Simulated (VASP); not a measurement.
# ZnCo2N4 (Fd-3m) in VASP: single point with PBEsol

Aim: the single point of ZnCo2N4 with PBEsol.

Everything below comes from runs of VASP 6.6.1. Logs are shortened: lines on timing, memory, paths and dates and some standing lists are left out, and cuts for length are marked.

**1. Starting point**

It takes space group Fd-3m (No. 227, cubic). Conventional cell: a = 7.958 Å, b = 7.958 Å, c = 7.958 Å, α = 90.00°, β = 90.00°, γ = 90.00°. Around Zn (site symmetry -43m) lie 4 N at 1.91 Å. Co (site symmetry -3m) has 6 N at 1.89 Å as nearest neighbours. Around N (site symmetry 3m) lie 3 Co at 1.89 Å and 1 Zn at 1.91 Å.

The cell was built by a generator and needn't be a form met in nature.

**2. Single point, PBEsol**

Input file INCAR:

```
  PREC = Accurate
  ENCUT = 520
  EDIFF = 1E-7
  ISMEAR = -1
  SIGMA = 0.1
  LREAL = False
  LASPH = True
  NELM = 100
  ALGO = Fast
  ISIF = 2
  LWAVE = False
  LCHARG = False
  GGA = PS
  NBANDS = 63
```

Input file KPOINTS:

```
regular mesh
0
Gamma
  7 7 7
```

Input file POSCAR:

```
ZnCo2N4
1.0
    0.0000000000      3.9791043400      3.9791043400
    3.9791043400      0.0000000000      3.9791043400
    3.9791043400      3.9791043400      0.0000000000
Zn Co N
2 4 8
Direct
    0.1250000000      0.1250000000      0.1250000000
    0.8750000000      0.8750000000      0.8750000000
    0.5000000000      0.5000000000      0.5000000000
    0.0000000000      0.5000000000      0.5000000000
    0.5000000000      0.5000000000      0.0000000000
    0.5000000000      0.0000000000      0.5000000000
    0.2636000000      0.2636000000      0.2636000000
    0.2908000000      0.7364000000      0.7364000000
    0.2636000000      0.2636000000      0.7092000000
    0.7364000000      0.2908000000      0.7364000000
    0.7092000000      0.2636000000      0.2636000000
    0.7364000000      0.7364000000      0.7364000000
    0.2636000000      0.7092000000      0.2636000000
    0.7364000000      0.7364000000      0.2908000000
```

Potentials or basis: VASP PAW PBE potentials, release 64 (Zn, Co, N).

Run with:

```bash
$ cat potpaw_PBE.64/Zn/POTCAR potpaw_PBE.64/Co/POTCAR potpaw_PBE.64/N/POTCAR > POTCAR
$ mpirun -np 1 vasp_std > vasp.out
```

OUTCAR:

```text
PREC = Accurate
   ENCUT = 520
   EDIFF = 1E-7
   ISMEAR = -1
   LREAL = False
   LASPH = True
   NELM = 100
   ISIF = 2
   GGA = PS

 ion  position               nearest neighbor table
   1  0.125  0.125  0.125-   7 1.91   9 1.91  11 1.91  13 1.91
   2  0.875  0.875  0.875-  12 1.91  10 1.91   8 1.91  14 1.91
   3  0.500  0.500  0.500-   8 1.89   9 1.89  10 1.89  11 1.89  13 1.89  14 1.89   4 2.81   5 2.81
                             6 2.81   5 2.81   6 2.81   4 2.81
   4  0.000  0.500  0.500-   9 1.89  10 1.89  13 1.89  14 1.89   7 1.89  12 1.89   3 2.81   5 2.81
                             6 2.81   3 2.81   5 2.81   6 2.81
   5  0.500  0.500  0.000-   8 1.89  10 1.89  11 1.89  13 1.89  12 1.89   7 1.89   3 2.81   3 2.81
                             4 2.81   6 2.81   6 2.81   4 2.81
   6  0.500  0.000  0.500-   8 1.89   9 1.89  11 1.89  14 1.89  12 1.89   7 1.89   3 2.81   5 2.81
                             3 2.81   4 2.81   5 2.81   4 2.81
   7  0.264  0.264  0.264-   4 1.89   5 1.89   6 1.89   1 1.91
   8  0.291  0.736  0.736-   5 1.89   6 1.89   3 1.89   2 1.91
   9  0.264  0.264  0.709-   4 1.89   6 1.89   3 1.89   1 1.91
  10  0.736  0.291  0.736-   4 1.89   5 1.89   3 1.89   2 1.91
  11  0.709  0.264  0.264-   5 1.89   6 1.89   3 1.89   1 1.91
  12  0.736  0.736  0.736-   4 1.89   5 1.89   6 1.89   2 1.91
  13  0.264  0.709  0.264-   4 1.89   5 1.89   3 1.89   1 1.91
  14  0.736  0.736  0.291-   4 1.89   6 1.89   3 1.89   2 1.91

  LATTYP: Found a face centered cubic cell.
 ALAT       =     7.9582086800

  Lattice vectors:

 A1 = (   0.0000000000,   3.9791043400,   3.9791043400)
 A2 = (   3.9791043400,   0.0000000000,   3.9791043400)
 A3 = (   3.9791043400,   3.9791043400,   0.0000000000)

Analysis of symmetry for initial positions (statically):
=====================================================================
 Subroutine PRICEL returns:
 Original cell was already a primitive cell.

 Routine SETGRP: Setting up the symmetry group for a
 face centered cubic supercell.

 Subroutine GETGRP returns: Found 48 space group operations
 (whereof 12 operations were pure point group operations)
 out of a pool of 48 trial point group operations.

The static configuration has the point symmetry D_3d.
 The point group associated with its full space group is O_h .

Analysis of symmetry for dynamics (positions and initial velocities):
=====================================================================
 Subroutine PRICEL returns:
 Original cell was already a primitive cell.

 Routine SETGRP: Setting up the symmetry group for a
 face centered cubic supercell.

 Subroutine GETGRP returns: Found 48 space group operations
 (whereof 12 operations were pure point group operations)
 out of a pool of 48 trial point group operations.
[... 143 lines left out ...]
  Fermi-wavevector in a.u.,A,eV,Ry     =   1.515699  2.864255 31.257237  2.297342
  Thomas-Fermi vector in A             =   2.625187
   LORBIT       =      0    0 simple, 1 ext, 2 COOP (PROOUT), +10 PAW based schemes
   GGA     = PS    functional components
   LHFCALC =     F    Hartree Fock is set to
   AEXX    =    0.0000 exact exchange contribution
   IVDW    =     0    specifies the selected vdW correction
   LEPSILON=     F    determine dielectric tensor
   LRPA    =     F    only Hartree local field effects (RPA)
 non-spin polarized calculation
 RMM-DIIS sequential band-by-band and
  energy-cutoff  :      520.00
  volume of cell :      126.00
 maximum number of plane-waves:      3411
 NGX is ok and might be reduce to    42
   NGX = 21   NGY = 21   NGZ = 21

 number of electron     100.0000017 magnetization

 Free energy of the ion-electron system (eV)
  ---------------------------------------------------
  ext. energy  EPLUGINS =         0.00000000
  ---------------------------------------------------
  free energy    TOTEN  =       -97.38919934 eV

  energy without entropy =      -97.03433894  energy(sigma->0) =      -97.21176914

 E-fermi :   6.0270     XC(G=0): -12.7370

 val. band max:        5.9923320247   @ k =  -0.2857   0.4286   0.1429
 cond. band min:       6.0294392866   @ k =   0.4286   0.2857   0.0000
 fundamental gap:      0.0371072618
 Fermi energy:         6.0270499674

 k-point     1 :       0.0000    0.0000    0.0000
  band No.  band energies     occupation
      1     -10.9895      2.00000
      2      -8.4027      2.00000
      3      -7.8986      2.00000
      4      -7.8986      2.00000
      5      -7.8986      2.00000
      6      -7.7610      2.00000
[... 1289 lines left out ...]
     61       9.2185      0.00000
     62       9.4370      0.00000
 [bands above 62 left out]

------------------------ aborting loop because EDIFF is reached ----------------------------------------

  FORCE on cell =-STRESS in cart. coord.  units (eV):
  Direction    XX          YY          ZZ          XY          YZ          ZX
  --------------------------------------------------------------------------------------
  -------------------------------------------------------------------------------------
  Total        2.4544575      2.4544575      2.4544575     -0.0000000      0.0000000     -0.0000000
  in kB       31.2090192     31.2090192     31.2090192     -0.0000000      0.0000000     -0.0000000
  external PRESSURE =      31.2090192 kB  Pullay stress =       0.0000000 kB

 VOLUME and BASIS-vectors are now :
 -----------------------------------------------------------------------------
  energy-cutoff  :      520.00
  volume of cell :      126.00
      direct lattice vectors                 reciprocal lattice vectors
     0.000000000  3.979104340  3.979104340    -0.125656418  0.125656418  0.125656418
     3.979104340  0.000000000  3.979104340     0.125656418 -0.125656418  0.125656418
     3.979104340  3.979104340  0.000000000     0.125656418  0.125656418 -0.125656418

 POSITION                                       TOTAL-FORCE (eV/Angst)
 -----------------------------------------------------------------------------------
      0.99478      0.99478      0.99478         0.000000      0.000000     -0.000000
      6.96343      6.96343      6.96343         0.000000      0.000000     -0.000000
      3.97910      3.97910      3.97910         0.000000      0.000000     -0.000000
      3.97910      1.98955      1.98955         0.000000      0.000000     -0.000000
      1.98955      1.98955      3.97910         0.000000      0.000000     -0.000000
      1.98955      3.97910      1.98955         0.000000      0.000000     -0.000000
      2.09778      2.09778      2.09778         0.008376      0.008376      0.008376
      5.86042      4.08734      4.08734        -0.008376      0.008376      0.008376
      3.87087      3.87087      2.09778        -0.008376     -0.008376      0.008376
      4.08734      5.86042      4.08734         0.008376     -0.008376      0.008376
      2.09778      3.87087      3.87087         0.008376     -0.008376     -0.008376
      5.86042      5.86042      5.86042        -0.008376     -0.008376     -0.008376
      3.87087      2.09778      3.87087        -0.008376      0.008376     -0.008376
      4.08734      4.08734      5.86042         0.008376      0.008376     -0.008376
 -----------------------------------------------------------------------------------
    total drift:                                0.000000      0.000000     -0.000000

  FREE ENERGIE OF THE ION-ELECTRON SYSTEM (eV)
  ---------------------------------------------------
  free  energy   TOTEN  =       -97.3891993367 eV

  energy  without entropy=      -97.0343389430  energy(sigma->0) =      -97.21176914
```

stdout:

```text
POSCAR found type information on POSCAR ZnCoN
 POSCAR found :  3 types and      14 ions
 scaLAPACK will be used
 -----------------------------------------------------------------------------
|                                                                             |
|                                                                             |
|     You enforced a specific xc type in the INCAR file but a different       |
|     I HOPE YOU KNOW WHAT YOU ARE DOING!                                     |
|                                                                             |
 -----------------------------------------------------------------------------

 LDA part: xc-table for (Slater+PW92), standard interpolation
 POSCAR, INCAR and KPOINTS ok, starting setup
 FFT: planning ... GRIDC
 FFT: planning ... GRID_SOFT
 FFT: planning ... GRID
 WAVECAR not read
 entering main loop
```

Wall time 5.7 min (1 thread of Intel Xeon Platinum 8259CL at 2.50GHz (Skylake/Cascade Lake), shared host); peak memory 0.33 GiB.

What came out:

```yaml
Free_energy: -97.3892 eV
Pressure: 3.1 GPa
Largest_force: 0.015 eV/Å
Band_gap_on_the_k_mesh: none (metal or under the smearing width)
```

Forces in eV/Å, atoms in the order of the input:
```
Zn   0.000  0.000  0.000
Zn   0.000  0.000  0.000
Co   0.000  0.000  0.000
Co   0.000  0.000  0.000
Co   0.000  0.000  0.000
Co   0.000  0.000  0.000
N    0.008  0.008  0.008
N   -0.008  0.008  0.008
N   -0.008 -0.008  0.008
N    0.008 -0.008  0.008
N    0.008 -0.008 -0.008
N   -0.008 -0.008 -0.008
N   -0.008  0.008 -0.008
N    0.008  0.008 -0.008
```

Caveat: the PAW data sets were made with another functional, which shifts forces and pressure a little; the run has no spin polarisation. With open d or f shells a metallic result of PBEsol can be an artefact of self-interaction; +U or a hybrid may open a gap.
